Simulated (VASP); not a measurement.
```yaml
crystal:
  lattice:
    - [2.87897, -0.01439, 0.00000]
    - [-0.01439, 2.87897, 0.00000]
    - [0.00000, 0.00000, 2.87897]
  atoms:
    - { symbol: Ga, position: [0.50000, 0.50000, 0.50000] }
    - { symbol: Co, position: [0.00000, 0.00000, 0.00000] }
```

Calculation: PBE GGA, VASP's PBE PAW potentials (set 64) (plane waves; VASP 6.6.1). Run with 480 eV cut-off, 12×12×12 Γ-centred mesh, first-order Methfessel-Paxton smearing of 0.10 eV, potentials Ga_d Co.

Q: Predict the energy per atom (σ→0), band gap (on the k-mesh) with the smallest direct gap where there is one.

A: 
```yaml
band gap (on the k-mesh): none (metal, semimetal or under 0.01 eV)
energy per atom (σ→0): -5.239 eV/atom
```

Only differences to runs with the same potentials and settings are physical.

The compound is CoGa in the CsCl type structure. This cell was strained or had an atom moved on purpose. The run is not spin-polarised, so no magnetic state was tried.
